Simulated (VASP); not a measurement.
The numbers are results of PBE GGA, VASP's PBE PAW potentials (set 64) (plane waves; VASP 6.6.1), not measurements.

Input for VASP

File KPOINTS:
```
K-points
0
G
10 10 10
```

INCAR:
```
SYSTEM = HfN
PREC = Accurate; ENCUT = 400; LREAL = .FALSE.
LASPH = .TRUE.
EDIFF = 1E-6; NELM = 100; ALGO = Normal
LMAXMIX = 6
ISMEAR = -1; SIGMA = 0.1
GGA = PE
ISIF = 2
LWAVE = .FALSE.; LCHARG = .FALSE.
```

### POSCAR
```
HfN
2.255860
  0.0000000000   1.0000000000   1.0000000000
  1.0000000000   0.0000000000   1.0000000000
  1.0000000000   1.0000000000   0.0000000000
Hf N
1 1
Cartesian
  0.0160880000   0.0430520000   0.0252740000
  0.9839120000   0.9569480000   0.9747260000
```

POTCAR, in this order: Hf_pv N (PBE.64 set). Program: vasp_std.

At this cut-off the stress carries a Pulay error, which pulls relaxed volumes low.

**Question.** Estimate the energy per atom (σ→0), pressure, largest force.

**Answer.** 
The energy per atom (σ→0) comes out as -10.709 eV/atom. The pressure is 8.71 GPa and the largest force comes out as 2.815 eV/Å.

File OSZICAR:
```
...
DAV:   7    -0.214479841675E+02    0.66792E-01   -0.61357E-01 12954   0.735E+00    0.260E+01
DAV:   8    -0.214345308751E+02    0.13453E-01   -0.82323E-02 13281   0.288E+00    0.490E+00
DAV:   9    -0.214283557412E+02    0.61751E-02   -0.34414E-02 13194   0.131E+00    0.154E+00
DAV:  10    -0.214279949659E+02    0.36078E-03   -0.23549E-03 12938   0.429E-01    0.752E-02
DAV:  11    -0.214280030714E+02   -0.81055E-05   -0.70028E-05 13471   0.958E-02    0.784E-02
DAV:  12    -0.214279999111E+02    0.31603E-05   -0.79100E-06 12926   0.268E-02    0.122E-02
DAV:  13    -0.214279998511E+02    0.60004E-07   -0.43238E-07  6726   0.729E-03
   1 F= -.21428000E+02 E0= -.21417510E+02  d E =-.209789E-01
```

The structure comes from a computed database's HfN entry; how it stands against other phases isn't given here. The cell was not relaxed at this level, atoms are displaced from their ideal sites. The electron count is odd and the run is not spin-polarised, which forces a metal.
